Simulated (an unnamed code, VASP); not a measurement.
# Ga27CN26 (C_N): VASP beside the unnamed code

Aim: how closely do two programs agree when they are given the same cell, functional and k mesh? Of the first pair: The structure shown is the start of the unnamed-code relaxation below; VASP solves that cell, so the two are compared at the walk's first step.

Calculated with the unnamed code; plane waves, with VASP 6.6.1 beside it; r2SCAN.

## (1) Set-up

The cell holds 54 atoms: 27 Ga, 26 N and 1 C. Cell: a = 9.542 Å, b = 9.542 Å, c = 9.542 Å, α = 60.0°, β = 60.0°, γ = 60.0°. It derives from GaN (GaN (F-43m)). Nearest the centre at fractional (0.417, 0.417, 0.417): C54 at 0.05 Å, Ga15 at 1.90 Å, Ga14 at 1.90 Å, Ga23 at 1.94 Å, Ga17 at 1.99 Å, N33 at 3.13 Å, N38 at 3.14 Å, N49 at 3.17 Å. The cell carries charge +1.

Coordinates:

```xyz
54
Lattice="0.0000 6.7473 6.7473 6.7473 0.0000 6.7473 6.7473 6.7473 0.0000" Properties=species:S:1:pos:R:3 pbc="T T T"
Ga   13.4472    6.7624    6.7422
Ga    2.2500    2.2614    0.0484
Ga    4.4948    4.4725    0.0428
Ga    8.9498    6.7610    2.2372
Ga    4.4649    2.2186    2.2707
Ga    6.7309   11.2003    9.0101
Ga   11.2205    6.7846    4.5202
Ga    6.7474    2.2295    4.5442
Ga    8.9595   11.2218   11.2213
Ga    0.0381    2.2790    2.2616
Ga    2.2117    4.4840    2.2790
Ga   11.2015    6.7575    8.9749
Ga    2.2561    2.2402    4.4495
Ga    4.5374    4.5165    4.5233
Ga    6.7082    6.7271    4.5220
Ga    4.4883    2.2632    6.7004
Ga    6.7852    4.4679    6.7594
Ga    9.0146    6.7164    6.7125
Ga    0.0431    4.4821    4.4787
Ga    2.2187    6.7315    4.5346
Ga   11.1962    9.0035   11.2409
Ga    2.2577    4.5471    6.7415
Ga    4.5324    6.7301    6.7795
Ga    6.7362    9.0252    6.7080
Ga   11.2515   11.1959    8.9970
Ga    6.7063    6.7743    9.0057
Ga    9.0109    8.9547    9.0199
N     1.1567    1.1302    1.1624
N     3.3465    3.3521    1.1605
N     5.6416    5.6640    1.1034
N     3.3450    1.1021    3.4080
N     5.6475    3.3843    3.3315
N     7.8403    5.6137    3.4114
N     5.6525    1.1236    5.5826
N     7.9168    3.3592    5.6392
N    10.1072    5.6672    5.6043
N     1.1631    3.3437    3.3843
N     3.4144    5.6413    3.3958
N     5.6322    7.9096    3.4050
N     3.3298    3.3944    5.6106
N     7.9098    7.9015    5.6362
N     5.6410    3.3743    7.9184
N     7.8844    5.5761    7.8591
N    10.1051    7.8826    7.9180
N     1.1721    5.6180    5.6079
N     3.3323    7.8771    5.6504
N     5.6146   10.1227    5.5734
N     3.3825    5.6313    7.9203
N     5.6336    7.8326    7.9009
N     7.8928   10.1088    7.9156
N     5.5858    5.6481   10.1431
N     7.8641    7.9197   10.1087
N    10.1544   10.1547   10.1055
C     5.6029    5.6262    5.6685
```

## (2) the unnamed code: relaxation, r2SCAN

The unnamed code runs on its PAW soft_1 files.

The two programs are compared at the cell with which this relaxation starts, whose forces are those of its first step.

The input, input.yaml:

```yaml
crystal:
  lattice:
    - [0.0, 6.74729083, 6.74729083]
    - [6.74729083, 0.0, 6.74729083]
    - [6.74729083, 6.74729083, 0.0]
  atoms:
    - { symbol: Ga, position: [0.0, 0.0, 0.0] }
    - { symbol: "N", position: [0.08333333, 0.08333333, 0.08333333] }
    - { symbol: Ga, position: [0.0, 0.0, 0.33333333] }
    - { symbol: "N", position: [0.08333333, 0.08333333, 0.41666667] }
    - { symbol: Ga, position: [0.0, 0.0, 0.66666667] }
    - { symbol: "N", position: [0.08333333, 0.08333333, 0.75] }
    - { symbol: Ga, position: [0.0, 0.33333333, 0.0] }
    - { symbol: "N", position: [0.08333333, 0.41666667, 0.08333333] }
    - { symbol: Ga, position: [0.0, 0.33333333, 0.33333333] }
    - { symbol: "N", position: [0.08333333, 0.41666667, 0.41666667] }
    - { symbol: Ga, position: [0.0, 0.33333333, 0.66666667] }
    - { symbol: "N", position: [0.08333333, 0.41666667, 0.75] }
    - { symbol: Ga, position: [0.0, 0.66666667, 0.0] }
    - { symbol: "N", position: [0.08333333, 0.75, 0.08333333] }
    - { symbol: Ga, position: [0.0, 0.66666667, 0.33333333] }
    - { symbol: "N", position: [0.08333333, 0.75, 0.41666667] }
    - { symbol: Ga, position: [0.0, 0.66666667, 0.66666667] }
    - { symbol: "N", position: [0.08333333, 0.75, 0.75] }
    - { symbol: Ga, position: [0.33333333, 0.0, 0.0] }
    - { symbol: "N", position: [0.41666667, 0.08333333, 0.08333333] }
    - { symbol: Ga, position: [0.33333333, 0.0, 0.33333333] }
    - { symbol: "N", position: [0.41666667, 0.08333333, 0.41666667] }
    - { symbol: Ga, position: [0.33333333, 0.0, 0.66666667] }
    - { symbol: "N", position: [0.41666667, 0.08333333, 0.75] }
    - { symbol: Ga, position: [0.33333333, 0.33333333, 0.0] }
    - { symbol: "N", position: [0.41666667, 0.41666667, 0.08333333] }
    - { symbol: Ga, position: [0.33333333, 0.33333333, 0.33333333] }
    - { symbol: C, position: [0.41666667, 0.41666667, 0.41666667] }
    - { symbol: Ga, position: [0.33333333, 0.33333333, 0.66666667] }
    - { symbol: "N", position: [0.41666667, 0.41666667, 0.75] }
    - { symbol: Ga, position: [0.33333333, 0.66666667, 0.0] }
    - { symbol: "N", position: [0.41666667, 0.75, 0.08333333] }
    - { symbol: Ga, position: [0.33333333, 0.66666667, 0.33333333] }
    - { symbol: "N", position: [0.41666667, 0.75, 0.41666667] }
    - { symbol: Ga, position: [0.33333333, 0.66666667, 0.66666667] }
    - { symbol: "N", position: [0.41666667, 0.75, 0.75] }
    - { symbol: Ga, position: [0.66666667, 0.0, 0.0] }
    - { symbol: "N", position: [0.75, 0.08333333, 0.08333333] }
    - { symbol: Ga, position: [0.66666667, 0.0, 0.33333333] }
    - { symbol: "N", position: [0.75, 0.08333333, 0.41666667] }
    - { symbol: Ga, position: [0.66666667, 0.0, 0.66666667] }
    - { symbol: "N", position: [0.75, 0.08333333, 0.75] }
    - { symbol: Ga, position: [0.66666667, 0.33333333, 0.0] }
    - { symbol: "N", position: [0.75, 0.41666667, 0.08333333] }
    - { symbol: Ga, position: [0.66666667, 0.33333333, 0.33333333] }
    - { symbol: "N", position: [0.75, 0.41666667, 0.41666667] }
    - { symbol: Ga, position: [0.66666667, 0.33333333, 0.66666667] }
    - { symbol: "N", position: [0.75, 0.41666667, 0.75] }
    - { symbol: Ga, position: [0.66666667, 0.66666667, 0.0] }
    - { symbol: "N", position: [0.75, 0.75, 0.08333333] }
    - { symbol: Ga, position: [0.66666667, 0.66666667, 0.33333333] }
    - { symbol: "N", position: [0.75, 0.75, 0.41666667] }
    - { symbol: Ga, position: [0.66666667, 0.66666667, 0.66666667] }
    - { symbol: "N", position: [0.75, 0.75, 0.75] }
  host:
    repeats: [3, 3, 3]
    atoms:
      - { symbol: Ga, position: [0.0, 0.0, 0.0] }
      - { symbol: "N", position: [0.25, 0.25, 0.25] }
total_charge: 1
basis:
  ecutwfc: 500
  xc_grid: 2
hamiltonian:
  xc: r2scan
  pseudopotentials: { kind: paw, paw: { folder: soft_1 } }
kpoints:
  mp_grid: { grid: [2, 2, 2], shift: [0.5, 0.5, 0.5] }
magnetization:
  spin_polarized: true
  initial_magnetization: 2
  spin_locking: { lock_magnetization: hard }
scf:
  occupations: { method: fixed }
  max_iter: 60
output:
  forces: true
  charged_corrections:
    epsilon: 6.0
    static_epsilon: 10.56
    defect_position: [0.416667, 0.416667, 0.416667]
relax:
  f_tol: 0.02
  max_steps: 80
  random_displacement: { amplitude: 0.05, seed: 6414 }
checkpoint:
  write: "../qp1_M2.relax.run"
  compress: false
  write_wavefunctions: true
  write_every: 100000
```

Started as:

```
> dft run input.yaml --threads 4 --pin off --max-ram 15073MiB --backend cpu --events-out ev --progress --plain --runs-dir out
```

Numbers of over 12 decimals in the logs are rounded to 6 here.

What it wrote:

```text
Warning: This run holds its total moment fixed (magnetization.spin_locking.lock_magnetization: hard) and mixes its density by anderson or broyden (scf.mixing.algorithm, typed or taken by auto). Slabs with a fixed moment have converged under broyden above another state at the same moment, at the default mixing steps and at smaller ones, and under scf.lower_state_search: standard, light or off a state that such a mixer [...]
Engine: dft, aarch64-unknown-linux-gnu
Pseudopotentials: kind: paw
Pseudopotential: Ga, paw, valence charge 13, recommended cutoff 500 eV (meta_gga), soft_1/Ga.paw
Pseudopotential: N, paw, valence charge 5, recommended cutoff 500 eV (meta_gga), soft_1/N.paw
Pseudopotential: C, paw, valence charge 4, recommended cutoff 500 eV (meta_gga), soft_1/C.paw
Functional definition: r2SCAN
  parameter k0 = 0.174
  parameter k1 = 0.065
  parameter a1 = 4.9479
  exchange = r2scan_x(k0 = k0, k1 = k1, a1 = a1)
  correlation = r2scan_c
Crystal: 54 atoms, lattice volume = 614.353 Å³
Basis set: ecut = 500 eV, 15593 PW (Γ), exchange–correlation on 144×144×144 points (8 copies of the dense FFT grid, shifted against one another)
Bands: 297, of which v1, the nominal top of the filled ones, is band 242 counted from 1 (241 counted from 0)
Symmetry: 1 space group operations
k-points: 4 of 8 (time reversal used)
Non-local potential: Ga, projectors of the file, l = 0: 2, l = 1: 2, l = 2: 3, l = 3: 1
Non-local potential: N, projectors of the file, l = 0: 2, l = 1: 2, l = 2: 1
Non-local potential: C, projectors of the file, l = 0: 2, l = 1: 2, l = 2: 1
PAW form: soft (Blöchl's): semilocal exchange-correlation on the pseudo side does not see the compensation charge
PAW frozen core: Ga, regenerated for the run's functional (the file was generated under x = pbe(κ = 0.804, μ = 0.219515), c = pbe(β = 0.066725))
PAW frozen core: N, regenerated for the run's functional (the file was generated under x = pbe(κ = 0.804, μ = 0.219515), c = pbe(β = 0.066725))
PAW frozen core: C, regenerated for the run's functional (the file was generated under x = pbe(κ = 0.804, μ = 0.219515), c = pbe(β = 0.066725))
PAW one-centre angular grid: Ga, 590 points (default); XC on 160 Gauss nodes
PAW one-centre angular grid: N, 302 points (default); XC on 160 Gauss nodes
PAW one-centre angular grid: C, 302 points (default); XC on 219 of its mesh's 2255 points in the sphere
Initial density: superposition of atomic densities (chi_scale 0.1, normalization cell, long waves kept (reshape's long-wave potential 0.21 eV rms))
Starting moments: Σ|m| = 2 μB on 54 of 54 sites
Initial wavefunctions: pseudopotential atomic-orbital guess
Functional: x = r2scan, c = r2scan; τ floored in thin density (d = 2e-4 eV/Å³)
SCF iter   1: F=—  HF=-112649.348433 eV  |F-HF|=—  |Δ(HF+E_count)|=         —  Δρ=6.08e-2 (↑5.95e-2 ↓6.08e-2)  dr2=7.56e1  dr2_τ=1.86e0  dr2_m=9.13e-2  M=2.000 μB ∫|m|=2.038 μB  β_m=1.20  ethr=3.10e-3  ⟨swp⟩=4.0  Hψ=6276  notcnv=0  defer=396
preconditioner: auto → Resta (q_TF=auto, 2.622 Å⁻¹)  ε∞=4.4  [insulator: Δε(μ)=0.174 eV  Ē_g=17.812 eV  n_scr=168 (ndim 8)  ℏωp=33.0 eV  f_vac=0.000  ε∞_Penn≈4.4]
spin=Collinear: Resta preconditioning applied to the charge; magnetization (m = ρ↑ − ρ↓) channel mixes plain (no charge-response kernel on spin).
SCF iter   2: F=—  HF=-112636.274875 eV  |F-HF|=—  |Δ(HF+E_count)|=    1.31e1  Δρ=3.90e-2 (↑3.90e-2 ↓3.76e-2)  dr2=2.74e1  dr2_τ=9.96e-2  dr2_m=1.94e-2  M=2.000 μB ∫|m|=2.369 μB  β_m=1.20  ethr=3.10e-3  ⟨swp⟩=2.1  Hψ=4410  notcnv=0  defer=416  κ⁻¹=1.0e0(r=1)
SCF iter   3: F=—  HF=-112633.559229 eV  |F-HF|=—  |Δ(HF+E_count)|=    2.72e0  Δρ=1.82e-2 (↑1.60e-2 ↓1.82e-2)  dr2=4.44e0  dr2_τ=2.88e-2  dr2_m=5.35e-2  M=2.000 μB ∫|m|=2.517 μB  β_m=1.20  ethr=3.10e-3  ⟨swp⟩=2.6  Hψ=3926  notcnv=0  defer=418  κ⁻¹=8.3e-2(r=2)
SCF iter   4: F=—  HF=-112633.406577 eV  |F-HF|=—  |Δ(HF+E_count)|=   1.53e-1  Δρ=1.14e-2 (↑1.14e-2 ↓1.11e-2)  dr2=2.04e0  dr2_τ=1.32e-2  dr2_m=1.51e-3  M=2.000 μB ∫|m|=2.367 μB  β_m=1.20  ethr=9.18e-4  ⟨swp⟩=2.0  Hψ=2625  notcnv=0  defer=414  κ⁻¹=1.6e-2(r=3)
SCF iter   5: F=—  HF=-112633.359740 eV  |F-HF|=—  |Δ(HF+E_count)|=   4.68e-2  Δρ=5.33e-3 (↑3.29e-3 ↓5.33e-3)  dr2=5.95e-1  dr2_τ=6.69e-3  dr2_m=1.63e-2  M=2.000 μB ∫|m|=2.308 μB  β_m=1.20  ethr=4.22e-4  ⟨swp⟩=2.0  Hψ=3186  notcnv=0  defer=422  κ⁻¹=2.2e-3(r=4)
[...]
k-point 3 ↓: bands = [... 238 lower, 8.8655, 9.0222, 9.0766, 9.5055, 9.5954, 13.3968, 13.6453, 13.9739, ... 51 higher]
--- Relaxed structure (4 steps of the walk, 4 accepted, 0 SCFs on fresh bases) ---
  F+E_penalty+E_count = -112634.70199490 eV   max|allowed force component| = 1.930e-2 eV/Å
  atoms:
    - { symbol: Ga, position: [0.000580827, 0.000327547, -0.000788144] }
    - { symbol: N, position: [0.084111, 0.083842, 0.082669] }
    - { symbol: Ga, position: [0.00151984, 0.00127683, 0.331972] }
    - { symbol: N, position: [0.084108, 0.083872, 0.416040] }
    - { symbol: Ga, position: [0.000537481, 0.000298785, 0.666702] }
    - { symbol: N, position: [0.084113, 0.083882, 0.749332] }
    - { symbol: Ga, position: [0.00152563, 0.333095, 9.324553052356133e-5] }
    - { symbol: N, position: [0.084150, 0.417193, 0.082682] }
    - { symbol: Ga, position: [0.00136636, 0.333200, 0.332042] }
    - { symbol: N, position: [0.082732, 0.417512, 0.416345] }
    - { symbol: Ga, position: [0.000310067, 0.333112, 0.666685] }
    - { symbol: N, position: [0.082532, 0.417425, 0.750363] }
    - { symbol: Ga, position: [0.000511091, 0.667859, -0.000876132] }
    - { symbol: N, position: [0.084090, 0.750506, 0.082688] }
    - { symbol: Ga, position: [0.000145626, 0.667837, 0.331973] }
    - { symbol: N, position: [0.082401, 0.751520, 0.416276] }
    - { symbol: Ga, position: [0.000295934, 0.667732, 0.666581] }
    - { symbol: N, position: [0.084080, 0.750469, 0.749280] }
    - { symbol: Ga, position: [0.333381, 0.00127966, 5.6130523864134085e-5] }
    - { symbol: N, position: [0.417480, 0.083883, 0.082673] }
    - { symbol: Ga, position: [0.333400, 0.00119924, 0.332032] }
    - { symbol: N, position: [0.417722, 0.082646, 0.416331] }
    - { symbol: Ga, position: [0.333376, 9.48677392415831e-5, 0.666618] }
    - { symbol: N, position: [0.417701, 0.082236, 0.750348] }
    - { symbol: Ga, position: [0.333451, 0.333231, -6.459035546069192e-5] }
    - { symbol: N, position: [0.417766, 0.417594, 0.081311] }
    - { symbol: Ga, position: [0.331836, 0.331925, 0.330465] }
    - { symbol: C, position: [0.417820, 0.417374, 0.416170] }
    - { symbol: Ga, position: [0.332122, 0.331717, 0.671677] }
    - { symbol: N, position: [0.417596, 0.417309, 0.750101] }
    - { symbol: Ga, position: [0.333354, 0.667893, -0.00125598] }
    - { symbol: N, position: [0.417678, 0.751541, 0.081001] }
    - { symbol: Ga, position: [0.331885, 0.672864, 0.330506] }
    - { symbol: N, position: [0.417495, 0.751310, 0.416093] }
    - { symbol: Ga, position: [0.333393, 0.667613, 0.666417] }
    - { symbol: N, position: [0.417541, 0.750422, 0.749113] }
    - { symbol: Ga, position: [0.668155, 0.000304485, -0.000943775] }
    - { symbol: N, position: [0.750743, 0.083867, 0.082701] }
    - { symbol: Ga, position: [0.668000, 3.5524730788050185e-5, 0.332006] }
    - { symbol: N, position: [0.751812, 0.082157, 0.416299] }
    - { symbol: Ga, position: [0.668023, -1.3730834480973897e-5, 0.666600] }
    - { symbol: N, position: [0.750702, 0.083864, 0.749262] }
    - { symbol: Ga, position: [0.668032, 0.333158, -0.0011352] }
    - { symbol: N, position: [0.751826, 0.417401, 0.081071] }
    - { symbol: Ga, position: [0.673066, 0.331650, 0.330727] }
    - { symbol: N, position: [0.751623, 0.417266, 0.416105] }
    - { symbol: Ga, position: [0.667927, 0.333135, 0.666445] }
    - { symbol: N, position: [0.750635, 0.417279, 0.749222] }
    - { symbol: Ga, position: [0.668006, 0.667657, -0.0010767] }
    - { symbol: N, position: [0.750657, 0.750473, 0.082694] }
    - { symbol: Ga, position: [0.667773, 0.667622, 0.331960] }
    - { symbol: N, position: [0.750469, 0.750404, 0.416149] }
    - { symbol: Ga, position: [0.667401, 0.667116, 0.666034] }
    - { symbol: N, position: [0.750699, 0.750381, 0.749293] }
```

The job ended after 11 min (4 threads of Arm Neoverse V1, shared host; peak memory 6.1 GiB).

In the SCF lines HF is the Harris–Foulkes energy and dr2 the Hartree energy of the density residual, in eV; the loop may stop once dr2 is under the threshold and the program's other checks hold. Hψ counts applications of the Hamiltonian.

(Continued in part 2 of 2.)

[Lines on the potential files, build, host, timing and source positions are cut from VASP's logs without a mark.]

[Logs are printed without paths, hosts, clocks, repeated set-up lines and the standing remarks that a program may print on its own settings, such as how far it seeks lower states.]

[Hosts, paths, dates, database ids (printed as entryN), source tags and the programs' standing remarks are cut or masked in the printed files.]

[VASP runs that did not converge can be left out without a line of their own.]
